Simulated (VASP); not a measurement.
Method: PBE GGA, VASP's PBE PAW potentials (set 64) (plane waves; VASP).

A VASP calculation is set up with these files.

File KPOINTS:
```
Automatic mesh
0
G
4 4 4
```

**INCAR**
```
! general
SYSTEM =Ge6Si10
PREC   =Accurate
ENCUT  =400
LREAL  =Auto
LASPH  =T

! electronic loop
EDIFF  =1E-6
NELM   =100
ALGO   =Normal
LMAXMIX=4

! smearing
ISMEAR =0
SIGMA  =0.05

! functional
GGA    =PE

! output
LWAVE  =T
LCHARG =F
```

### POSCAR
```
Ge6Si10
1
    0.0002398091     5.5631814873     5.5630536633
    5.5630535039     0.0002285486     5.5630650308
    5.5631373556     5.5632766934     0.0001445810
Ge Si
6 10
Direct
  0.0000181649   0.9998615425   0.0001555270
  0.0033309487   0.0033150956   0.4966850679
  0.9984615640   0.4983722886   0.0049963890
  0.1283417228   0.6218223175   0.6216512466
  0.6202118772   0.1267121403   0.6264433079
  0.4997899623   0.4999196826   0.0002463112
  0.1295407967   0.1234301481   0.1235649907
  0.1281236428   0.1279702701   0.6217978270
  0.1235663170   0.6234021843   0.1295614209
  0.9986363390   0.4984960496   0.4982370971
  0.4984209196   0.9985079843   0.0047719328
  0.6217947493   0.1219897655   0.1281766146
  0.4984686097   0.9985907156   0.4982723449
  0.6218274503   0.6279584898   0.1282226790
  0.5031010404   0.5031081401   0.4968777835
  0.6263658951   0.6265431856   0.6203394599
```

POTCAR, in this order: Ge_d Si (PBE.64 set). Program: vasp_std.

The run wrote:

### OSZICAR
```
       N       E                     dE             d eps       ncg     rms          rms(c)
DAV:   1     0.130708839836E+04    0.13071E+04   -0.46272E+04  6904   0.278E+03
DAV:   2     0.179765071563E+03   -0.11273E+04   -0.10869E+04  5328   0.859E+02
DAV:   3    -0.624268697869E+02   -0.24219E+03   -0.23287E+03  5984   0.211E+02
DAV:   4    -0.814722008612E+02   -0.19045E+02   -0.18809E+02  6322   0.681E+01
DAV:   5    -0.820857276214E+02   -0.61353E+00   -0.61109E+00  6368   0.129E+01    0.117E+01
DAV:   6    -0.813785607918E+02    0.70717E+00   -0.63872E-01  7174   0.440E+00    0.704E+00
DAV:   7    -0.810362159333E+02    0.34234E+00   -0.85080E-01  6072   0.420E+00    0.511E-01
DAV:   8    -0.810449129895E+02   -0.86971E-02   -0.82106E-02  6504   0.372E+00    0.368E-01
DAV:   9    -0.810490770636E+02   -0.41641E-02   -0.14284E-02  6918   0.143E+00    0.183E-01
DAV:  10    -0.810499070523E+02   -0.82999E-03   -0.28530E-03  6624   0.448E-01    0.970E-02
DAV:  11    -0.810503940562E+02   -0.48700E-03   -0.94492E-04  5910   0.279E-01    0.232E-02
DAV:  12    -0.810504118996E+02   -0.17843E-04   -0.91126E-05  6480   0.268E-01    0.123E-02
DAV:  13    -0.810504197024E+02   -0.78028E-05   -0.41585E-05  7694   0.528E-02    0.355E-03
DAV:  14    -0.810504211851E+02   -0.14827E-05   -0.68489E-06  5416   0.389E-02    0.198E-03
DAV:  15    -0.810504216206E+02   -0.43555E-06   -0.14348E-06  4440   0.248E-02
   1 F= -.81050422E+02 E0= -.81050422E+02  d E =-.837083E-11
```

File OUTCAR:
```
------------------------ aborting loop because EDIFF is reached ----------------------------------------
  FORCE on cell =-STRESS in cart. coord.  units (eV):
  Direction    XX          YY          ZZ          XY          YZ          ZX
  --------------------------------------------------------------------------------------
  Total       -0.1826970     -0.1866765     -0.1829851      0.0430439      0.0375756      0.0435967
  in kB       -0.8501173     -0.8686345     -0.8514577      0.2002897      0.1748452      0.2028623
  external PRESSURE =      -0.8567365 kB  Pullay stress =       0.0000000 kB
  volume of cell :      344.32
      direct lattice vectors                 reciprocal lattice vectors
     0.000239809  5.563181487  5.563053663    -0.089883832  0.089879245  0.089879953
     5.563053504  0.000228549  5.563065031     0.089881312 -0.089881397  0.089879588
     5.563137356  5.563276693  0.000144581     0.089878601  0.089876168 -0.089882108
 POSITION                                       TOTAL-FORCE (eV/Angst)
 -----------------------------------------------------------------------------------
      5.56315      0.00119      5.56240        -0.002735     -0.008691     -0.009673
      2.78157      2.78173      0.03704         0.001163     -0.002400     -0.003479
      2.80051      5.58253      8.32697         0.002603     -0.003632     -0.002771
      6.91759      4.17255      4.17330         0.000842      0.002882      0.003037
      4.19005      6.93546      4.15527         0.000461      0.000055     -0.000768
      2.78257      2.78191      5.56144        -0.007145     -0.002302     -0.003280
      1.37409      1.40811      1.40731        -0.002352      0.005379      0.005309
      4.17108      4.17204      1.42476         0.002536      0.007924      0.010837
      4.18882      1.40835      4.15545         0.004301      0.008096      0.004736
      5.54516      8.32754      8.32871        -0.005765     -0.009479     -0.007961
      5.58142      2.79958      8.32751        -0.000353      0.003115     -0.000301
      1.39185      4.17227      4.13773         0.005798      0.003566      0.000990
      8.32729      5.54533      8.32830        -0.007758     -0.005057     -0.004544
      4.20684      4.17282      6.95265         0.005304     -0.000372     -0.000869
      5.56314      5.56323      5.59767        -0.003271     -0.000618      0.003904
      6.93668      6.93585      6.97010         0.006371      0.001534      0.004834
 -----------------------------------------------------------------------------------
    total drift:                               -0.000155      0.000272      0.003566
  FREE ENERGIE OF THE ION-ELECTRON SYSTEM (eV)
  ---------------------------------------------------
  free  energy   TOTEN  =       -81.0504216206 eV

  energy  without entropy=      -81.0504216206  energy(sigma->0) =      -81.05042162
```
(Selected blocks of OUTCAR.)
